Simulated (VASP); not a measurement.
Computed with PBEsol GGA, VASP's PBE PAW potentials (set 64) (plane waves; VASP).

VASP input:

KPOINTS:
```
Automatic mesh
0
Gamma
9 9 5
0 0 0
```

File POSCAR:
```
SiC
1
    3.0774695948     0.0000000000     0.0000000000
   -1.5387347974     2.6651671107     0.0000000000
    0.0000000000     0.0000000000     5.0506183967
Si C
2 2
Direct
  0.3333330000   0.6666670000   0.4561261644
  0.6666670000   0.3333330000   0.9561261644
  0.3333330000   0.6666670000   0.9188738356
  0.6666670000   0.3333330000   0.4188738356
```

**INCAR**
```
! general
SYSTEM    =  SiC
PREC      =  Accurate
ENCUT     =  520   ! plane-wave cut-off (eV)
LREAL     =  F   ! projection in real space or not
LASPH     =  T   ! aspherical one-centre terms

! electronic loop
EDIFF     =  1E-7   ! SCF stop (eV)
NELM      =  100
ALGO      =  Normal

! smearing
ISMEAR    =  0   ! Gaussian
SIGMA     =  0.01   ! width (eV)

! functional
GGA       =  PS

! ions
ISIF      =  2   ! forces and stress, cell fixed

! output
LWAVE     =  F
LCHARG    =  F

! other
LCALCPOL  =  T
DIPOL     =  0.123 0.137 0.151
```

POTCAR, in this order: Si C (PBE.64 set). Program: vasp_std.

What VASP printed:

### OUTCAR
```
 ion  position               nearest neighbor table
   1  0.333  0.667  0.456-   4 1.79   4 1.79   4 1.79   3 2.34   2 3.09   2 3.09   2 3.09   2 3.09
                             2 3.09   2 3.09
   2  0.667  0.333  0.956-   3 1.79   3 1.79   3 1.79   4 2.34   1 3.09   1 3.09   1 3.09   1 3.09
                             1 3.09   1 3.09
   3  0.333  0.667  0.919-   2 1.79   2 1.79   2 1.79   1 2.34
   4  0.667  0.333  0.419-   1 1.79   1 1.79   1 1.79   2 2.34
  LATTYP: Found a hexagonal cell.
 ALAT       =     3.0774695948
 C/A-ratio  =     1.6411594790
 Subroutine PRICEL returns:
 Original cell was already a primitive cell.
 Subroutine GETGRP returns: Found 12 space group operations
The static configuration has the point symmetry C_3v.
 The point group associated with its full space group is C_6v.
The dynamic configuration has the point symmetry C_3v.
 Subroutine INISYM returns: Found 12 space group operations
 Subroutine IBZKPT returns following result:
 Found     36 irreducible k-points:

 Following reciprocal coordinates:
            Coordinates               Weight
  0.000000  0.000000  0.000000      1.000000
  0.111111 -0.000000  0.000000      6.000000
  0.222222 -0.000000  0.000000      6.000000
...
```

OSZICAR:
```
       N       E                     dE             d eps       ncg     rms          rms(c)
DAV:   1     0.380172049831E+02    0.38017E+02   -0.75330E+03   864   0.120E+03
DAV:   2    -0.310148767169E+02   -0.69032E+02   -0.63702E+02  1172   0.193E+02
DAV:   3    -0.344560211606E+02   -0.34411E+01   -0.34193E+01  1132   0.439E+01
DAV:   4    -0.345003567232E+02   -0.44336E-01   -0.44247E-01  1092   0.563E+00
DAV:   5    -0.345012329341E+02   -0.87621E-03   -0.87570E-03  1108   0.736E-01    0.134E+01
DAV:   6    -0.304360625758E+02    0.40652E+01   -0.11514E+01  1032   0.218E+01    0.588E+00
DAV:   7    -0.302906826874E+02    0.14538E+00   -0.91983E-01  1096   0.661E+00    0.251E+00
DAV:   8    -0.302611871985E+02    0.29495E-01   -0.52436E-02   996   0.172E+00    0.532E-01
DAV:   9    -0.302592094465E+02    0.19778E-02   -0.57002E-03  1080   0.572E-01    0.145E-01
DAV:  10    -0.302593235651E+02   -0.11412E-03   -0.42582E-04   984   0.163E-01    0.505E-02
DAV:  11    -0.302593301457E+02   -0.65806E-05   -0.28237E-05  1096   0.477E-02    0.114E-02
DAV:  12    -0.302593297974E+02    0.34824E-06   -0.31009E-06  1032   0.130E-02    0.106E-03
DAV:  13    -0.302593299018E+02   -0.10434E-06   -0.22949E-07  1004   0.363E-03    0.130E-03
DAV:  14    -0.302593299004E+02    0.13879E-08   -0.11075E-08   572   0.930E-04
   1 F= -.30259330E+02 E0= -.30259330E+02  d E =-.670842E-23
```

File OUTCAR:
```
------------------------ aborting loop because EDIFF is reached ----------------------------------------
  FORCE on cell =-STRESS in cart. coord.  units (eV):
  Direction    XX          YY          ZZ          XY          YZ          ZX
  --------------------------------------------------------------------------------------
  Total        3.9442945      3.9442953     -0.8044655      0.0000000      0.0000000      0.0000000
  in kB      152.5517334    152.5517635    -31.1139567      0.0000000      0.0000000      0.0000000
  external PRESSURE =      91.3298467 kB  Pullay stress =       0.0000000 kB
  volume of cell :       41.43
      direct lattice vectors                 reciprocal lattice vectors
     3.077469595  0.000000000  0.000000000     0.324942284  0.187605497  0.000000000
    -1.538734797  2.665167111  0.000000000     0.000000000  0.375210994  0.000000000
     0.000000000  0.000000000  5.050618397     0.000000000  0.000000000  0.197995556
 POSITION                                       TOTAL-FORCE (eV/Angst)
 -----------------------------------------------------------------------------------
     -0.00000      1.77678      2.30372         0.000000     -0.000000      1.735625
      1.53874      0.88839      4.82903        -0.000000      0.000000      1.735625
     -0.00000      1.77678      4.64088         0.000000     -0.000000     -1.735625
      1.53874      0.88839      2.11557        -0.000000      0.000000     -1.735625
 -----------------------------------------------------------------------------------
    total drift:                                0.000056     -0.000032     -0.000032
  FREE ENERGIE OF THE ION-ELECTRON SYSTEM (eV)
  ---------------------------------------------------
  free  energy   TOTEN  =       -30.2593299004 eV

  energy  without entropy=      -30.2593299004  energy(sigma->0) =      -30.25932990

            Ionic dipole moment: p[ion]=(    -2.68355    -5.84205     2.94956 ) |e| Angst

 Total electronic dipole moment: p[elc]=(     0.00000    -0.00001    -3.20173 ) |e| Angst
```
(Selected blocks of OUTCAR.)

File OUTCAR:
```
 val. band max:        9.7901890001   @ k =   0.0000   0.0000   0.0000

 cond. band min:      10.6429902760   @ k =   0.4444  -0.0000   0.0000


 Fermi energy:         9.8551330195

 k-point     1 :       0.0000    0.0000    0.0000
  band No.  band energies     occupation
      1      -7.4759      2.00000
      2      -4.2915      2.00000
      3       0.4144      2.00000
      4       6.1372      2.00000
      5       6.1373      2.00000
      6       7.2102      2.00000
      7       7.2102      2.00000
      8       9.7902      2.00000
      9      12.7811      0.00000
     10      13.8754      0.00000
     11      14.6386      0.00000
     12      14.6386      0.00000

 k-point     2 :       0.1111   -0.0000    0.0000
  band No.  band energies     occupation
      1      -7.2607      2.00000
      2      -4.1023      2.00000
      3       0.6313      2.00000
      4       5.0994      2.00000
      5       5.8204      2.00000
      6       6.5054      2.00000
      7       7.0605      2.00000
      8       9.7198      2.00000
      9      13.1544      0.00000
     10      14.0969      0.00000
     11      14.4037      0.00000
     12      15.2769      0.00000

 k-point     3 :       0.2222   -0.0000    0.0000
  band No.  band energies     occupation
      1      -6.6250      2.00000
      2      -3.5588      2.00000
      3       1.2661      2.00000
      4       3.0147      2.00000
      5       4.8947      2.00000
      6       5.1867      2.00000
      7       6.6691      2.00000
      8       9.2437      2.00000
      9      12.1793      0.00000
     10      14.0804      0.00000
     11      14.2458      0.00000
     12      15.8331      0.00000

 k-point     4 :       0.3333    0.0000    0.0000
  band No.  band energies     occupation
      1      -5.6104      2.00000
      2      -2.7949      2.00000
      3       0.8841      2.00000
      4       2.3214      2.00000
      5       3.0584      2.00000
      6       4.6248      2.00000
...
```

The structure comes from a computed database's SiC entry (P6_3mc); how it stands against other phases isn't given here. It was relaxed first.
